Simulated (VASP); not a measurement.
# Ni(110): what the settings do to the work function, part 5 of 6

Wanted: the error that each setting leaves in the work function or ionisation potential of Ni(110).

VASP 6.6.1, plane waves and PAW; the level of theory is named at each step.

Still holding for the runs below: The magnetic state follows from one typed start and may not be the lowest.

So far, highest filled level below the vacuum (eV): step 2 (the base run) 4.51; step 11 (a lower cutoff, ENCUT 210) 4.62; step 12 (a lower cutoff, ENCUT 280) 4.51; step 13 (another smearing width, SIGMA 0.02) 4.50; step 14 (another smearing width, SIGMA 0.4) 4.51.

### 16. Another level, functional LDA, disp none

This step: LDA, spin-polarised from a ferromagnetic start; plane waves and PAW (Ni) (VASP 6.6.1).

Beside the numerical settings stands the choice of exchange and correlation.

INCAR

```
SYSTEM = Ni
PREC = Normal
ENCUT = 350
EDIFF = 1E-06
NELM = 120
ISMEAR = 1
SIGMA = 0.1
LREAL = .FALSE.
ALGO = Normal
GGA = CA
NBANDS = 51
ISPIN = 2
MAGMOM = 1 1 1 1 1 1 1
LASPH = .TRUE.
LMAXMIX = 4
LORBIT = 11
LWAVE = .FALSE.
LCHARG = .FALSE.
KPAR = 4
IDIPOL = 3
LDIPOL = .TRUE.
DIPOL = 0.5 0.5 0.5
LVHAR = .TRUE.
LVACPOTAV = .TRUE.
```

POSCAR

```
Ni
1.0
    3.5200000000      0.0000000000      0.0000000000
    0.0000000000      2.4890158698      0.0000000000
    0.0000000000      0.0000000000     25.4670476093
Ni
7
Direct
    0.0000000000      0.0000000000      0.3533978551
    0.5000000000      0.5000000000      0.4022652367
    0.0000000000      0.0000000000      0.4511326184
    0.5000000000      0.5000000000      0.5000000000
    0.0000000000      0.0000000000      0.5488673816
    0.5000000000      0.5000000000      0.5977347633
    0.0000000000      0.0000000000      0.6466021449
```

KPOINTS

```
Automatic mesh
0
Gamma
7 10 1
0 0 0
```

PAW data sets: Ni (PBE family, release 64).

Launch:

```console
$ mpirun -np 4 vasp_std
```

The program printed:

```text
[banner, memory and clock lines left out]
running    4 mpi-ranks, on    1 nodes
 distrk:  each k-point on    1 cores,    4 groups
 distr:  one band on    1 cores,    1 groups

 POSCAR found type information on POSCAR Ni
 POSCAR found :  1 types and       7 ions
|                                                                             |
|               ----> ADVICE to this user running VASP <----                  |
|                                                                             |
|     You enforced a specific xc type in the INCAR file but a different       |
|     [... a line on the potential file left out ...]
|     I HOPE YOU KNOW WHAT YOU ARE DOING!                                     |
|                                                                             |

 LDA part: xc-table for (Slater(with rela. corr.)+CA(PZ))
 , standard interpolation
 POSCAR, INCAR and KPOINTS ok, starting setup
 FFT: planning ... GRIDC
 FFT: planning ... GRID_SOFT
 FFT: planning ... GRID
 WAVECAR not read
 entering main loop
       N       E                     dE             d eps       ncg     rms          rms(c)
DAV:   1     0.432790879717E+03    0.43279E+03   -0.24624E+04  4904   0.110E+03
DAV:   2    -0.168978720818E+02   -0.44969E+03   -0.42591E+03  4930   0.286E+02
DAV:   3    -0.504136486233E+02   -0.33516E+02   -0.31662E+02  5302   0.110E+02
DAV:   4    -0.509859766706E+02   -0.57233E+00   -0.57102E+00  5453   0.165E+01
DAV:   5    -0.510002895552E+02   -0.14313E-01   -0.14312E-01  7573   0.155E+00    0.273E+01
DAV:   6    -0.547621507844E+02   -0.37619E+01   -0.83473E+01  5600   0.139E+02    0.441E+01
DAV:   7    -0.525312313129E+02    0.22309E+01   -0.10195E+02  5520   0.137E+02    0.322E+01
DAV:   8    -0.445708677855E+02    0.79604E+01   -0.12280E+01  6738   0.663E+01    0.217E+01
DAV:   9    -0.435033333150E+02    0.10675E+01   -0.16659E+01  5668   0.719E+01    0.173E+01
DAV:  10    -0.429676948983E+02    0.53564E+00   -0.59152E+00  6600   0.392E+01    0.141E+01
DAV:  11    -0.425671422883E+02    0.40055E+00   -0.26276E+00  5594   0.332E+01    0.102E+01
DAV:  12    -0.425246635928E+02    0.42479E-01   -0.22025E+00  5668   0.218E+01    0.920E+00
DAV:  13    -0.424710718784E+02    0.53592E-01   -0.50230E-01  6327   0.883E+00    0.542E+00
DAV:  14    -0.424621152892E+02    0.89566E-02   -0.22119E-01  6047   0.653E+00    0.481E+00
DAV:  15    -0.424048254654E+02    0.57290E-01   -0.12861E-01  6594   0.652E+00    0.152E+00
DAV:  16    -0.424098616026E+02   -0.50361E-02   -0.30004E-02  6781   0.165E+00    0.114E+00
DAV:  17    -0.424406596489E+02   -0.30798E-01   -0.18962E-02  5322   0.153E+00    0.119E+00
DAV:  18    -0.424577781145E+02   -0.17118E-01   -0.13669E-02  5361   0.176E+00    0.114E+00
DAV:  19    -0.424769739194E+02   -0.19196E-01   -0.41537E-03  5140   0.426E-01    0.131E+00
DAV:  20    -0.424864319240E+02   -0.94580E-02   -0.12797E-02  5216   0.175E+00    0.765E-01
DAV:  21    -0.424865139073E+02   -0.81983E-04   -0.41465E-03  5476   0.959E-01    0.234E-01
DAV:  22    -0.424871649802E+02   -0.65107E-03   -0.15129E-03  6544   0.484E-01    0.381E-01
DAV:  23    -0.424874863015E+02   -0.32132E-03   -0.75569E-04  5093   0.413E-01    0.154E-01
DAV:  24    -0.424880232975E+02   -0.53700E-03   -0.22403E-04  5339   0.279E-01    0.474E-02
DAV:  25    -0.424883469076E+02   -0.32361E-03   -0.10402E-04  5196   0.761E-02    0.705E-02
DAV:  26    -0.424886429798E+02   -0.29607E-03   -0.38602E-05  5092   0.969E-02    0.331E-02
DAV:  27    -0.424889235811E+02   -0.28060E-03   -0.49625E-05  5220   0.727E-02    0.803E-02
DAV:  28    -0.424890690110E+02   -0.14543E-03   -0.24019E-05  5051   0.600E-02    0.478E-02
DAV:  29    -0.424891208042E+02   -0.51793E-04   -0.49152E-06  4520   0.187E-02    0.321E-02
DAV:  30    -0.424891618902E+02   -0.41086E-04   -0.32732E-06  3694   0.208E-02    0.128E-02
DAV:  31    -0.424891846329E+02   -0.22743E-04   -0.24773E-06  3881   0.134E-02    0.562E-03
DAV:  32    -0.424891938074E+02   -0.91745E-05   -0.10145E-06  3414   0.968E-03    0.778E-03
DAV:  33    -0.424891973807E+02   -0.35733E-05   -0.74354E-07  3462   0.867E-03    0.271E-03
DAV:  34    -0.424891983554E+02   -0.97472E-06   -0.25439E-07  3422   0.540E-03
 [... a notice as in an earlier step ...]

   1 F= -.42489198E+02 E0= -.42490584E+02  d E =0.415548E-02  mag=     4.8570
```

It took 40 s on 4 MPI ranks of Intel Xeon 6975P-C (Granite Rapids), shared host; peak memory 1.2 GiB; 2.6 min of CPU time.

From OUTCAR (step 16):

```text
   NELECT =      70.0000    total number of electrons

 E-fermi :  -0.1462

 spin component 1
 k-point     1 :       0.0000    0.0000    0.0000
  band No.  band energies     occupation
    ...
     35      -0.7803      1.00000
     36      -0.7087      1.00000
     37      -0.7077      1.00000
     38      -0.5735      1.00000
     39      -0.4346      1.00018
     40       1.0414     -0.00000
     41       2.9899      0.00000
     42       3.1430      0.00000
     43       4.4301      0.00000
     44       5.0330      0.00000
    ...

 k-point     2 :       0.1429    0.0000    0.0000
  band No.  band energies     occupation
    ...
     35      -0.8049      1.00000
     36      -0.7635      1.00000
     37      -0.6474      1.00000
     38      -0.6234      1.00000
     39      -0.4095      1.00063
     40       1.1144     -0.00000
     41       1.8834      0.00000
     42       3.0231      0.00000
     43       3.6237      0.00000
     44       4.5948      0.00000
    ...

  Total      -10.9257802    -10.7495148     -8.6136679     -0.0000000      0.0000000      0.0000000
  in kB      -78.4538235    -77.1881295    -61.8514344     -0.0000000      0.0000000      0.0000000
  external PRESSURE =     -72.4977958 kB  Pullay stress =       0.0000000 kB

 POSITION                                       TOTAL-FORCE (eV/Angst)
 -----------------------------------------------------------------------------------
      0.00000      0.00000      9.00000         0.000000      0.000000      1.361599
      1.76000      1.24451     10.24451         0.000000      0.000000     -0.306624
      0.00000      0.00000     11.48902         0.000000      0.000000     -0.101322
      1.76000      1.24451     12.73352         0.000000      0.000000      0.000000
      0.00000      0.00000     13.97803         0.000000      0.000000      0.101322
      1.76000      1.24451     15.22254         0.000000      0.000000      0.306624
      0.00000      0.00000     16.46705         0.000000     -0.000000     -1.361599
 -----------------------------------------------------------------------------------
    total drift:                                0.000000      0.000000      0.000000

  FREE ENERGIE OF THE ION-ELECTRON SYSTEM (eV)
  ---------------------------------------------------
  free  energy   TOTEN  =       -42.4891983554 eV

  energy  without entropy=      -42.4933538324  energy(sigma->0) =      -42.49058351

 vacuum level on the upper side and lower side of the slab         4.774         4.774

 magnetization (x)
# of ion       s       p       d       tot
------------------------------------------
    1        0.002  -0.010   0.764   0.756
    2       -0.005  -0.019   0.715   0.691
    3       -0.004  -0.018   0.699   0.677
    4       -0.005  -0.018   0.652   0.629
    5       -0.004  -0.018   0.699   0.677
    6       -0.005  -0.019   0.715   0.691
    7        0.002  -0.010   0.764   0.756
--------------------------------------------------
tot         -0.020  -0.110   5.009   4.879

[... 9 parts as in an earlier step ...]

[... 14 further parts left out ...]
```

The PAW data sets were made with PBE, though LDA sets exist; this is a small mismatch.

This step gave:

| Quantity | Value |
| --- | --- |
| electronic cycles | 34 |
| free energy (TOTEN) | -42.49 eV |
| energy at zero smearing | -42.49 eV |
| Fermi energy | -0.1462 eV |
| moment of the cell, from the last line of the log | 4.857 μB |
| vacuum levels | 4.774, 4.774 eV |
| work functions of the upper and lower face | 4.920, 4.920 eV |
| highest filled level below the vacuum | 4.920 eV |

Spin moment in the PAW sphere by atom:

| atom | spin moment in the PAW sphere (μB) |
| --- | --- |
| Ni1 | 0.756 |
| Ni2 | 0.691 |
| Ni3 | 0.677 |
| Ni4 | 0.629 |
| Ni5 | 0.677 |
| Ni6 | 0.691 |
| Ni7 | 0.756 |

Force by atom:

| atom | x (eV/Å) | y (eV/Å) | z (eV/Å) | size |
| --- | --- | --- | --- | --- |
| Ni1 | 0.00 | 0.00 | 1.36 | 1.36 |
| Ni2 | 0.00 | 0.00 | -0.31 | 0.31 |
| Ni3 | 0.00 | 0.00 | -0.10 | 0.10 |
| Ni4 | 0.00 | 0.00 | 0.00 | 0.00 |
| Ni5 | 0.00 | 0.00 | 0.10 | 0.10 |
| Ni6 | 0.00 | 0.00 | 0.31 | 0.31 |
| Ni7 | 0.00 | 0.00 | -1.36 | 1.36 |

Against the base run its depth below the vacuum changes by +0.41 eV.

### 17. Another level, functional PBEsol, disp none

This step: PBEsol, spin-polarised from a ferromagnetic start; plane waves and PAW (Ni) (VASP 6.6.1).

INCAR, as its differences from that of step 16:

```diff
@@ -9,3 +9,3 @@
 ALGO = Normal
-GGA = CA
+GGA = PS
 NBANDS = 51
```

POSCAR is that of step 16.

KPOINTS is that of step 16.

Launch:

```console
$ mpirun -np 4 vasp_std
```

The program printed:

```text
[banner, memory and clock lines left out]
running    4 mpi-ranks, on    1 nodes
[...]
[... a notice as in an earlier step ...]

 LDA part: xc-table for (Slater+PW92), standard interpolation
 POSCAR, INCAR and KPOINTS ok, starting setup
[...]
entering main loop
       N       E                     dE             d eps       ncg     rms          rms(c)
DAV:   1     0.432718448397E+03    0.43272E+03   -0.24598E+04  4896   0.110E+03
DAV:   2    -0.143713732900E+02   -0.44709E+03   -0.42306E+03  4933   0.286E+02
DAV:   3    -0.470417896736E+02   -0.32670E+02   -0.30868E+02  5280   0.108E+02
DAV:   4    -0.475947566013E+02   -0.55297E+00   -0.55170E+00  5496   0.161E+01
[...]
DAV:  39    -0.397884946826E+02   -0.63460E-05   -0.13451E-07  3371   0.463E-03    0.138E-03
DAV:  40    -0.397884965676E+02   -0.18850E-05   -0.60300E-08  3275   0.165E-03    0.630E-04
DAV:  41    -0.397884972318E+02   -0.66421E-06   -0.87710E-09  3148   0.972E-04
 [... a notice as in an earlier step ...]

   1 F= -.39788497E+02 E0= -.39789651E+02  d E =0.346041E-02  mag=     4.9265
```

It took 52 s on 4 MPI ranks; peak memory 1.2 GiB.

OUTCAR, selected parts (step 17):

```text
  Total       -7.9259586     -7.4291304     -6.0075219     -0.0000000      0.0000000      0.0000000
  in kB      -56.9132585    -53.3457264    -43.1377027     -0.0000000      0.0000000      0.0000000
  external PRESSURE =     -51.1322292 kB  Pullay stress =       0.0000000 kB

 POSITION                                       TOTAL-FORCE (eV/Angst)
 -----------------------------------------------------------------------------------
      0.00000      0.00000      9.00000         0.000000      0.000000      1.057704
      1.76000      1.24451     10.24451         0.000000      0.000000     -0.366060
      0.00000      0.00000     11.48902         0.000000     -0.000000     -0.108247
      1.76000      1.24451     12.73352         0.000000      0.000000     -0.000000
      0.00000      0.00000     13.97803         0.000000      0.000000      0.108247
      1.76000      1.24451     15.22254         0.000000      0.000000      0.366060
      0.00000      0.00000     16.46705         0.000000      0.000000     -1.057704
 -----------------------------------------------------------------------------------
    total drift:                                0.000000      0.000000      0.000000

  FREE ENERGIE OF THE ION-ELECTRON SYSTEM (eV)
  ---------------------------------------------------
  free  energy   TOTEN  =       -39.7884972318 eV

  energy  without entropy=      -39.7919576410  energy(sigma->0) =      -39.78965070

 magnetization (x)
# of ion       s       p       d       tot
------------------------------------------
    1       -0.000  -0.015   0.791   0.776
    2       -0.006  -0.025   0.739   0.708
    3       -0.006  -0.024   0.722   0.691
    4       -0.007  -0.024   0.673   0.643
    5       -0.006  -0.024   0.722   0.691
    6       -0.006  -0.025   0.739   0.708
    7       -0.000  -0.015   0.791   0.776
--------------------------------------------------
tot         -0.032  -0.152   5.176   4.993

[... 2 parts as in an earlier step ...]

[... 1 further part left out ...]
[key lines of the parts left out:]
E-fermi :   0.1491
```

The PAW data sets were made with PBE, which is usual practice but a small mismatch for other functionals.

Against the base run its depth below the vacuum changes by +0.11 eV.

### 18. Another level, functional RPBE, disp none

This step: RPBE, spin-polarised from a ferromagnetic start; plane waves and PAW (Ni) (VASP 6.6.1).

INCAR, as its differences from that of step 17:

```diff
@@ -9,3 +9,3 @@
 ALGO = Normal
-GGA = PS
+GGA = RP
 NBANDS = 51
```

POSCAR is that of step 17.

KPOINTS is that of step 17.

Launch:

```console
$ mpirun -np 4 vasp_std
```

The program printed:

```text
[... set-up lines as in an earlier step ...]
 entering main loop
       N       E                     dE             d eps       ncg     rms          rms(c)
DAV:   1     0.435110329498E+03    0.43511E+03   -0.24646E+04  4896   0.110E+03
DAV:   2    -0.622581870991E+01   -0.44134E+03   -0.41747E+03  4933   0.285E+02
DAV:   3    -0.377645277642E+02   -0.31539E+02   -0.29847E+02  5285   0.106E+02
DAV:   4    -0.382916521549E+02   -0.52712E+00   -0.52599E+00  5466   0.156E+01
[...]
DAV:  42    -0.324302406375E+02   -0.35454E-05   -0.53624E-08  3374   0.157E-03    0.923E-04
DAV:  43    -0.324302422685E+02   -0.16310E-05   -0.20685E-08  3251   0.119E-03    0.292E-04
DAV:  44    -0.324302428659E+02   -0.59741E-06   -0.71666E-09  3246   0.614E-04
 [... a notice as in an earlier step ...]

   1 F= -.32430243E+02 E0= -.32431682E+02  d E =0.431717E-02  mag=     4.9169
```

The job ended after 56 s (4 MPI ranks; peak memory 1.3 GiB; 3.7 min of CPU time).

OUTCAR, selected parts (step 18):

```text
  Total       -1.0592772     -0.0866052     -0.1405437     -0.0000000      0.0000000      0.0000000
  in kB       -7.6062617     -0.6218787     -1.0091900     -0.0000000      0.0000000      0.0000000
  external PRESSURE =      -3.0791101 kB  Pullay stress =       0.0000000 kB

 POSITION                                       TOTAL-FORCE (eV/Angst)
 -----------------------------------------------------------------------------------
      0.00000      0.00000      9.00000         0.000000      0.000000      0.376300
      1.76000      1.24451     10.24451         0.000000      0.000000     -0.517186
      0.00000      0.00000     11.48902         0.000000      0.000000     -0.125008
      1.76000      1.24451     12.73352         0.000000      0.000000      0.000000
      0.00000      0.00000     13.97803         0.000000      0.000000      0.125008
      1.76000      1.24451     15.22254         0.000000      0.000000      0.517186
      0.00000      0.00000     16.46705         0.000000      0.000000     -0.376300
 -----------------------------------------------------------------------------------
    total drift:                                0.000000      0.000000      0.000000

  FREE ENERGIE OF THE ION-ELECTRON SYSTEM (eV)
  ---------------------------------------------------
  free  energy   TOTEN  =       -32.4302428659 eV

  energy  without entropy=      -32.4345600385  energy(sigma->0) =      -32.43168192

 magnetization (x)
# of ion       s       p       d       tot
------------------------------------------
    1       -0.001  -0.018   0.796   0.777
    2       -0.007  -0.029   0.748   0.711
    3       -0.008  -0.028   0.730   0.694
    4       -0.008  -0.028   0.683   0.648
    5       -0.008  -0.028   0.730   0.694
    6       -0.007  -0.029   0.748   0.711
    7       -0.001  -0.018   0.796   0.777
--------------------------------------------------
tot         -0.040  -0.179   5.232   5.013

[... 2 parts as in an earlier step ...]

[... 1 further part left out ...]
[key lines of the parts left out:]
E-fermi :   0.4609
```

Against the base run its depth below the vacuum changes by -0.19 eV.

### 19. Another level, functional optB88-vdW, disp nonlocal

This step: optB88-vdW, spin-polarised from a ferromagnetic start; plane waves and PAW (Ni) (VASP 6.6.1).

INCAR, as its differences from that of step 18:

```diff
@@ -9,3 +9,8 @@
 ALGO = Normal
-GGA = RP
+GGA = BO
+AGGAC = 0
+LUSE_VDW = .TRUE.
+PARAM1 = 0.1833333333
+PARAM2 = 0.22
+LASPH = .TRUE.
 NBANDS = 51
@@ -13,3 +18,2 @@
 MAGMOM = 1 1 1 1 1 1 1
-LASPH = .TRUE.
 LMAXMIX = 4
```

POSCAR is that of step 18.

KPOINTS is that of step 18.

Launch:

```console
$ mpirun -np 4 vasp_std
```

The program printed:

```text
[banner, memory and clock lines left out]
running    4 mpi-ranks, on    1 nodes
[...]
|                                                                             |
|               ----> ADVICE to this user running VASP <----                  |
|                                                                             |
|     You have switched on vdW-DFT.                                           |
|     This routine was written and supplied by Jiri Klimes. We recommend      |
|     that you carefully read and cite the following publications:            |
|       J. Klimes, D.R. Bowler, A. Michelides                                 |
|          J. Phys.: Cond Matt. 22 022201 (2010)                              |
|       J. Klimes, D.R. Bowler, A. Michelides                                 |
|          Phys. Rev. B. 83, 195131 (2011)                                    |
|     and references therein.                                                 |
|                                                                             |

 [... a notice as in an earlier step ...]

 LDA part: xc-table for (Slater+PW92), standard interpolation
 POSCAR, INCAR and KPOINTS ok, starting setup
[...]
entering main loop
       N       E                     dE             d eps       ncg     rms          rms(c)
DAV:   1     0.450313848987E+03    0.45031E+03   -0.24571E+04  4896   0.110E+03
DAV:   2     0.105454518512E+02   -0.43977E+03   -0.41561E+03  4933   0.284E+02
DAV:   3    -0.209578724031E+02   -0.31503E+02   -0.29814E+02  5265   0.106E+02
DAV:   4    -0.214912138923E+02   -0.53334E+00   -0.53220E+00  5504   0.157E+01
[...]
DAV:  42    -0.158992511332E+02   -0.18452E-05   -0.74143E-05  4752   0.301E-02    0.723E-04
DAV:  43    -0.158992457038E+02    0.54295E-05   -0.90253E-05  4721   0.325E-02    0.747E-04
DAV:  44    -0.158992465512E+02   -0.84742E-06   -0.82159E-06  4293   0.131E-02
 [... a notice as in an earlier step ...]

   1 F= -.15899247E+02 E0= -.15900922E+02  d E =0.502692E-02  mag=     4.8646
```

Wall time 1.7 min (4 MPI ranks); peak memory 2 GiB; 6.9 min of CPU time.

From OUTCAR (step 19):

```text
  Total       -4.2285970     -3.5927595     -2.5681064      0.0000000      0.0000000      0.0000000
  in kB      -30.3639280    -25.7982231    -18.4405841      0.0000000      0.0000000      0.0000000
  external PRESSURE =     -24.8675784 kB  Pullay stress =       0.0000000 kB

 POSITION                                       TOTAL-FORCE (eV/Angst)
 -----------------------------------------------------------------------------------
      0.00000      0.00000      9.00000         0.000000      0.000000      0.678139
      1.76000      1.24451     10.24451         0.000000      0.000000     -0.494579
      0.00000      0.00000     11.48902         0.000000      0.000000     -0.071812
      1.76000      1.24451     12.73352         0.000000      0.000000      0.000000
      0.00000      0.00000     13.97803         0.000000      0.000000      0.071812
      1.76000      1.24451     15.22254         0.000000      0.000000      0.494579
      0.00000      0.00000     16.46705        -0.000000     -0.000000     -0.678139
 -----------------------------------------------------------------------------------
    total drift:                                0.000000      0.000000      0.000000

  FREE ENERGIE OF THE ION-ELECTRON SYSTEM (eV)
  ---------------------------------------------------
  free  energy   TOTEN  =       -15.8992465512 eV

  energy  without entropy=      -15.9042734708  energy(sigma->0) =      -15.90092219

 magnetization (x)
# of ion       s       p       d       tot
------------------------------------------
    1        0.001  -0.012   0.774   0.763
    2       -0.006  -0.023   0.723   0.694
    3       -0.006  -0.022   0.707   0.679
    4       -0.006  -0.021   0.663   0.635
    5       -0.006  -0.022   0.707   0.679
    6       -0.006  -0.023   0.723   0.694
    7        0.001  -0.012   0.774   0.763
--------------------------------------------------
tot         -0.029  -0.134   5.071   4.908

[... 2 parts as in an earlier step ...]

[... 1 further part left out ...]
[key lines of the parts left out:]
E-fermi :   0.0053
```

Against the base run its depth below the vacuum changes by +0.33 eV.

(Continued in part 6 of 6.)

[Lines on the potential files, build, host, timing and source positions are cut from VASP's logs without a mark.]

[Logs are printed without paths, hosts, clocks, repeated set-up lines and the standing remarks that a program may print on its own settings, such as how far it seeks lower states.]

[Hosts, paths, dates, database ids (printed as entryN), source tags and the programs' standing remarks are cut or masked in the printed files.]

[Runs that stopped without an error message from VASP are left out.]

[In band tables of VASP the shares of atoms and orbitals are scaled to a sum of 1 inside the atoms' spheres.]
